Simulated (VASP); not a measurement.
Crystal: ZrNbO4.

```
Zr Nb O
1.0
     0.00000    3.19358    3.19358
     3.19358    0.00000    3.19358
     3.19358    3.19358    0.00000
Zr Nb O
1 1 4
Direct
  0.00000 0.00000 0.00000
  0.75000 0.75000 0.75000
  0.37500 0.37500 0.87500
  0.37500 0.87500 0.37500
  0.87500 0.37500 0.37500
  0.37500 0.37500 0.37500
```

The cell was built by a generator and needn't be a form met in nature.

```yaml
Program: VASP 6.6.1
Task: relaxation of cell and atoms
Functional: PBE
Potentials_or_basis: VASP PAW PBE potentials, release 64 (Zr_sv, Nb_sv, O)
Cutoff: 520 eV
k_mesh: 4 × 4 × 4
Occupations: gaussian, width 0.15 eV
Spin: no spin polarisation
```

At the start: pressure -4.7 GPa; volume 10.86 Å³/atom.

How do energy, volume and symmetry change on relaxing?

Over 3 steps the energy falls by 4.5 meV/atom and the volume is 10.56 Å³/atom (-2.7 %); space group F-43m (No. 216, to 0.05 Å).

The path:
```
step  energy change (eV)  largest force (eV/Å)  pressure (GPa)  volume (Å³)
   1              0.0000                0.0621           -4.74        65.14
   2             -0.0143                0.0153            3.55        62.16
   3             -0.0272                0.0203            0.07        63.35
```

Final structure:
```yaml
crystal:
  lattice:
    - [0.00000, 3.16407, 3.16407]
    - [3.16407, 0.00000, 3.16407]
    - [3.16407, 3.16407, 0.00000]
  atoms:
    - { symbol: Zr, position: [0.00000, 0.00000, 0.00000] }
    - { symbol: Nb, position: [0.75000, 0.75000, 0.75000] }
    - { symbol: O, position: [0.37516, 0.37516, 0.87452] }
    - { symbol: O, position: [0.37516, 0.87452, 0.37516] }
    - { symbol: O, position: [0.87452, 0.37516, 0.37516] }
    - { symbol: O, position: [0.37516, 0.37516, 0.37516] }
```

Caveat: the k mesh is coarse (spacing up to 0.43 Å⁻¹), so the values aren't converged; an odd number of electrons without spin polarisation forces a metal; a magnetic or distorted state may lie lower.

Time and hardware: the PBE cell relaxation behind this (6 atoms in its input) needed 39 s of wall time on one MPI rank of Intel Xeon Platinum 8488C (Sapphire Rapids). Launch command: `mpirun -np 1 vasp_std > vasp.out`. The host was shared, so the time is rough.
